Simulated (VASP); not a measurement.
# LaIn (Fm-3m) in VASP: single point with PBE

Aim: the single point of LaIn with PBE.

All numbers are computed with VASP 6.6.1; they aren't measurements. Logs are shortened: lines on timing, memory, paths and dates and some standing lists are left out, and cuts for length are marked.

## 1. The cell of the first run

It takes space group Fm-3m (No. 225, cubic). Conventional cell: a = 6.132 Å, b = 6.132 Å, c = 6.132 Å, α = 90.00°, β = 90.00°, γ = 90.00°. La (site symmetry m-3m) has 6 In at 3.07 Å within 4.0 Å. Within 4.0 Å of In (site symmetry m-3m) lie 6 La at 3.07 Å.

## 2. Single point, PBE

Input file INCAR:

```
  PREC = Accurate
  ENCUT = 500
  EDIFF = 1E-6
  ISMEAR = 1
  SIGMA = 0.0118
  LREAL = F
  LASPH = T
  NELM = 200
  ALGO = Normal
  ISIF = 2
  LWAVE = F
  LCHARG = F
  GGA = PE
  NBANDS = 19
  GGA_COMPAT = F
  LMAXMIX = 6
```

Input file KPOINTS:

```
regular mesh
0
Gamma
  7 7 7
```

Input file POSCAR:

```
LaIn
1.0
    0.0000000000      3.0658910000      3.0658910000
    3.0658910000      0.0000000000      3.0658910000
    3.0658910000      3.0658910000      0.0000000000
La In
1 1
Direct
    0.0000000000      0.0000000000      0.0000000000
    0.5000000000      0.5000000000      0.5000000000
```

Potentials or basis: VASP PAW PBE potentials, release 64 (La, In_d).

The run is started by

```sh
cat potpaw_PBE.64/La/POTCAR potpaw_PBE.64/In_d/POTCAR > POTCAR
mpirun -np 1 vasp_std > vasp.out
```

OUTCAR:

```text
PREC = Accurate
   ENCUT = 500
   EDIFF = 1E-6
   ISMEAR = 1
   LREAL = F
   LASPH = T
   NELM = 200
   ISIF = 2
   GGA = PE

 ion  position               nearest neighbor table
   1  0.000  0.000  0.000-   2 3.07   2 3.07   2 3.07   2 3.07   2 3.07   2 3.07
   2  0.500  0.500  0.500-   1 3.07   1 3.07   1 3.07   1 3.07   1 3.07   1 3.07

  LATTYP: Found a face centered cubic cell.
 ALAT       =     6.1317820000

  Lattice vectors:

 A1 = (   0.0000000000,   3.0658910000,   3.0658910000)
 A2 = (   3.0658910000,   0.0000000000,   3.0658910000)
 A3 = (   3.0658910000,   3.0658910000,   0.0000000000)

Analysis of symmetry for initial positions (statically):
=====================================================================
 Subroutine PRICEL returns:
 Original cell was already a primitive cell.

 Routine SETGRP: Setting up the symmetry group for a
 face centered cubic supercell.

 Subroutine GETGRP returns: Found 48 space group operations
 (whereof 48 operations were pure point group operations)
 out of a pool of 48 trial point group operations.

The static configuration has the point symmetry O_h .

Analysis of symmetry for dynamics (positions and initial velocities):
=====================================================================
 Subroutine PRICEL returns:
 Original cell was already a primitive cell.

 Routine SETGRP: Setting up the symmetry group for a
 face centered cubic supercell.

 Subroutine GETGRP returns: Found 48 space group operations
 (whereof 48 operations were pure point group operations)
 out of a pool of 48 trial point group operations.

The dynamic configuration has the point symmetry O_h .

 Subroutine INISYM returns: Found 48 space group operations
 (whereof 48 operations are pure point group operations),
 and found     1 'primitive' translations

----------------------------------------------------------------------------------------

                                     Primitive cell

  volume of cell :      57.6368

  direct lattice vectors                    reciprocal lattice vectors
     0.000000000  3.065891000  3.065891000    -0.163084728  0.163084728  0.163084728
     3.065891000  0.000000000  3.065891000     0.163084728 -0.163084728  0.163084728
     3.065891000  3.065891000  0.000000000     0.163084728  0.163084728 -0.163084728

  length of vectors
     4.335824633  4.335824633  4.335824633     0.282471035  0.282471035  0.282471035

  position of ions in fractional coordinates (direct lattice)
     0.000000000  0.000000000  0.000000000
     0.500000000  0.500000000  0.500000000

  ion indices of the primitive-cell ions
   primitive index   ion index
                 1           1
                 2           2

----------------------------------------------------------------------------------------

 KPOINTS: regular mesh

Automatic generation of k-mesh.
 Grid dimensions read from file:
 generate k-points for:    7    7    7

 Generating k-lattice:

  Cartesian coordinates                     Fractional coordinates (reciprocal lattice)
    -0.023297818  0.023297818  0.023297818     0.142857143  0.000000000  0.000000000
     0.023297818 -0.023297818  0.023297818     0.000000000  0.142857143  0.000000000
     0.023297818  0.023297818 -0.023297818     0.000000000  0.000000000  0.142857143

  Length of vectors
     0.040353005  0.040353005  0.040353005

  Shift w.r.t. Gamma in fractional coordinates (k-lattice)
     0.000000000  0.000000000  0.000000000

 Subroutine IBZKPT returns following result:
 ===========================================

 Found     20 irreducible k-points:

 Following reciprocal coordinates:
            Coordinates               Weight
  0.000000  0.000000  0.000000      1.000000
  0.142857  0.000000  0.000000      8.000000
  0.285714  0.000000  0.000000      8.000000
  0.428571  0.000000  0.000000      8.000000
  0.142857  0.142857  0.000000      6.000000
  0.285714  0.142857  0.000000     24.000000
[... 12 lines left out ...]
 -0.428571  0.428571  0.142857     24.000000
 -0.285714  0.428571  0.142857     24.000000
   k-points           NKPTS =     20   k-points in BZ     NKDIM =     20   number of bands    NBANDS=     19
   number of dos      NEDOS =    301   number of ions     NIONS =      2
   total plane-waves  NPLWV =  32768
   dimension x,y,z NGX =    32 NGY =   32 NGZ =   32
   dimension x,y,z NGXF=    64 NGYF=   64 NGZF=   64
   ions per type =               1   1
   NGX,Y,Z   is equivalent  to a cutoff of  12.27, 12.27, 12.27 a.u.
   NGXF,Y,Z  is equivalent  to a cutoff of  24.54, 24.54, 24.54 a.u.
 SYSTEM =  unknown system
   PREC   = accura    normal or accurate (medium, high low for compatibility)
   ISTART =      0    job   : 0-new  1-cont  2-samecut
   ICHARG =      2    charge: 1-file 2-atom 10-const
   ISPIN  =      1    spin polarized calculation?
   LNONCOLLINEAR =      F non collinear calculations
   LSORBIT =      F    spin-orbit coupling
   LASPH  =      T    aspherical Exc in radial PAW
   ENCUT  =  500.0 eV  36.75 Ry    6.06 a.u.   7.91  7.91  7.91*2*pi/ulx,y,z
   NELM   =    200;   NELMIN=  2; NELMDL= -5     # of ELM steps
   EDIFF  = 0.1E-05   stopping-criterion for ELM
   LREAL  =      F    real-space projection
   EDIFFG = 0.1E-04   stopping-criterion for IOM
   NSW    =      0    number of steps for IOM
   IBRION =     -1    ionic relax: 0-MD 1-quasi-New 2-CG
   NFREE  =      0    steps in history (QN), initial steepest desc. (CG)
   ISIF   =      2    stress and relaxation
   ISYM   =      2    0-nonsym 1-usesym 2-fastsym
   POTIM  = 0.5000    time-step for ionic-motion
   TEBEG  =    0.0;   TEEND  =   0.0 temperature during run
   PSTRESS=    0.0 pullay stress
   NELECT =      24.0000    total number of electrons
   NUPDOWN=      -1.0000    fix difference up-down
   EMIN   =  10.00;   EMAX   =-10.00  energy-range for DOS
   EFERMI =   0.00;   METHOD = LEGACY
   ISMEAR =     1;   SIGMA  =   0.01  broadening in eV -4-tet -1-fermi 0-gaus
   EFERMI_NEDOS =   21; number of points for ismear=-14 and -15
   IALGO  =     38    algorithm
   IMIX   =      4    mixing-type and parameters
     AMIX     =   0.40;   BMIX     =  1.00
     AMIX_MAG =   1.60;   BMIX_MAG =  1.00
  volume/ion in A,a.u.               =      28.82       194.48
  Fermi-wavevector in a.u.,A,eV,Ry     =   1.222490  2.310171 20.333649  1.494481
  Thomas-Fermi vector in A             =   2.357635
   LORBIT       =      0    0 simple, 1 ext, 2 COOP (PROOUT), +10 PAW based schemes
   GGA     = PE    functional components
   LHFCALC =     F    Hartree Fock is set to
   AEXX    =    0.0000 exact exchange contribution
   IVDW    =     0    specifies the selected vdW correction
   LEPSILON=     F    determine dielectric tensor
   LRPA    =     F    only Hartree local field effects (RPA)
 non-spin polarized calculation
 Methfessel and Paxton  Order N= 1 SIGMA  =   0.01
  energy-cutoff  :      500.00
  volume of cell :       57.64
 maximum number of plane-waves:      1472
   NGX = 15   NGY = 15   NGZ = 15

 number of electron      24.0000004 magnetization

 Free energy of the ion-electron system (eV)
  ---------------------------------------------------
  ext. energy  EPLUGINS =         0.00000000
  ---------------------------------------------------
  free energy    TOTEN  =        -7.18014658 eV

  energy without entropy =       -7.17981828  energy(sigma->0) =       -7.18003714

 E-fermi :   8.0774     XC(G=0): -10.2076

 val. band max:        8.0307875857   @ k =  -0.4286   0.4286   0.0000
 cond. band min:       8.0810379608   @ k =  -0.4286   0.2857   0.1429
 fundamental gap:      0.0502503751
 Fermi energy:         8.0773902652

 k-point     1 :       0.0000    0.0000    0.0000
  band No.  band energies     occupation
      1     -24.1751      2.00000
      2      -7.7851      2.00000
      3      -7.7851      2.00000
      4      -7.7851      2.00000
      5      -6.2103      2.00000
      6      -6.2103      2.00000
[... 11 lines left out ...]
     18      10.7644      0.00000
     19      10.7644      0.00000

 k-point     2 :       0.1429    0.0000    0.0000
  band No.  band energies     occupation
      1     -24.1673      2.00000
      2      -7.9049      2.00000
      3      -7.8594      2.00000
      4      -7.8594      2.00000
      5      -6.1275      2.00000
      6      -6.1275      2.00000
[... 11 lines left out ...]
     18      10.7049      0.00000
     19      10.7566      0.00000

 k-point     3 :       0.2857    0.0000    0.0000
  band No.  band energies     occupation
      1     -24.1499      2.00000
      2      -8.1551      2.00000
      3      -8.0038      2.00000
      4      -8.0038      2.00000
      5      -6.0759      2.00000
      6      -6.0759      2.00000
[... 11 lines left out ...]
     18      10.6812      0.00000
     19      10.6928      0.00000

 k-point     4 :       0.4286    0.0000    0.0000
  band No.  band energies     occupation
      1     -24.1359      2.00000
      2      -8.3403      2.00000
      3      -8.1041      2.00000
      4      -8.1041      2.00000
      5      -6.0607      2.00000
      6      -6.0607      2.00000
[... 11 lines left out ...]
     18      10.6951      0.00000
     19      10.7708      0.00000

 k-point     5 :       0.1429    0.1429    0.0000
  band No.  band energies     occupation
      1     -24.1650      2.00000
      2      -8.0084      2.00000
      3      -7.8255      2.00000
      4      -7.8255      2.00000
      5      -6.2053      2.00000
      6      -6.1008      2.00000
[... 11 lines left out ...]
     18      10.6198      0.00000
     19      10.8093      0.00000

 k-point     6 :       0.2857    0.1429    0.0000
  band No.  band energies     occupation
      1     -24.1512      2.00000
      2      -8.1675      2.00000
      3      -7.9386      2.00000
      4      -7.9176      2.00000
      5      -6.1288      2.00000
      6      -6.0939      2.00000
[... 11 lines left out ...]
     18      10.6420      0.00000
     19      10.6859      0.00000

 k-point     7 :       0.4286    0.1429    0.0000
  band No.  band energies     occupation
      1     -24.1364      2.00000
      2      -8.2804      2.00000
      3      -8.0878      2.00000
      4      -8.0457      2.00000
      5      -6.0748      2.00000
      6      -6.0610      2.00000
[... 11 lines left out ...]
     18      10.6661      0.00000
     19      10.7230      0.00000

 k-point     8 :      -0.4286    0.1429    0.0000
  band No.  band energies     occupation
      1     -24.1317      2.00000
      2      -8.3211      2.00000
      3      -8.1143      2.00000
      4      -8.1074      2.00000
      5      -6.0643      2.00000
      6      -6.0565      2.00000
[... 168 lines left out ...]
 k-point    16 :      -0.4286    0.4286    0.0000
  band No.  band energies     occupation
      1     -24.1253      2.00000
      2      -8.1981      2.00000
      3      -8.0279      2.00000
      4      -7.9959      2.00000
      5      -6.1329      2.00000
      6      -6.1091      2.00000
[... 11 lines left out ...]
     18      10.5888      0.00000
     19      10.7245      0.00000

 k-point    17 :       0.4286    0.2857    0.1429
  band No.  band energies     occupation
      1     -24.1391      2.00000
      2      -8.2478      2.00000
      3      -8.0436      2.00000
      4      -7.9532      2.00000
      5      -6.1164      2.00000
      6      -6.0865      2.00000
[... 11 lines left out ...]
     18      10.6650      0.00000
     19      10.6990      0.00000

 k-point    18 :      -0.4286    0.2857    0.1429
  band No.  band energies     occupation
      1     -24.1294      2.00000
      2      -8.2541      2.00000
      3      -8.1142      2.00000
      4      -8.0621      2.00000
      5      -6.0837      2.00000
      6      -6.0614      2.00000
[... 11 lines left out ...]
     18      10.6635      0.00000
     19      10.7253      0.00000

 k-point    19 :      -0.4286    0.4286    0.1429
  band No.  band energies     occupation
      1     -24.1266      2.00000
      2      -8.2037      2.00000
      3      -8.0751      2.00000
      4      -8.0078      2.00000
      5      -6.1381      2.00000
      6      -6.0922      2.00000
[... 11 lines left out ...]
     18      10.6215      0.00000
     19      10.7293      0.00000

 k-point    20 :      -0.2857    0.4286    0.1429
  band No.  band energies     occupation
      1     -24.1250      2.00000
      2      -8.1715      2.00000
      3      -8.1210      2.00000
      4      -8.0843      2.00000
      5      -6.1336      2.00000
      6      -6.0594      2.00000
[... 11 lines left out ...]
     18      10.6534      0.00000
     19      10.7685      0.00000

------------------------ aborting loop because EDIFF is reached ----------------------------------------

  FORCE on cell =-STRESS in cart. coord.  units (eV):
  Direction    XX          YY          ZZ          XY          YZ          ZX
  --------------------------------------------------------------------------------------
  -------------------------------------------------------------------------------------
  Total        5.1767455      5.1767455      5.1767455      0.0000000     -0.0000000      0.0000000
  in kB      143.9021459    143.9021459    143.9021459      0.0000000     -0.0000000      0.0000000
  external PRESSURE =     143.9021459 kB  Pullay stress =       0.0000000 kB

 VOLUME and BASIS-vectors are now :
 -----------------------------------------------------------------------------
  energy-cutoff  :      500.00
  volume of cell :       57.64
      direct lattice vectors                 reciprocal lattice vectors
     0.000000000  3.065891000  3.065891000    -0.163084728  0.163084728  0.163084728
     3.065891000  0.000000000  3.065891000     0.163084728 -0.163084728  0.163084728
     3.065891000  3.065891000  0.000000000     0.163084728  0.163084728 -0.163084728

 POSITION                                       TOTAL-FORCE (eV/Angst)
 -----------------------------------------------------------------------------------
      0.00000      0.00000      0.00000        -0.000000     -0.000000     -0.000000
      3.06589      3.06589      3.06589         0.000000      0.000000      0.000000
 -----------------------------------------------------------------------------------
    total drift:                                0.000000     -0.000000      0.000000

  FREE ENERGIE OF THE ION-ELECTRON SYSTEM (eV)
  ---------------------------------------------------
  free  energy   TOTEN  =        -7.1801465780 eV

  energy  without entropy=       -7.1798182768  energy(sigma->0) =       -7.18003714
```

It took 28 s on 1 thread of AMD EPYC 7R43 (Zen 3), shared host; peak memory 0.16 GiB.

Results:

```
Free energy            : -7.1801 eV
Pressure               : 14.4 GPa
Band gap on the k mesh : zero (band 12 reaches 9.67 eV, above the bottom of band 13 at 7.63 eV)
```

Caveat: spin-orbit coupling is left out, which moves the levels of the heavy elements.
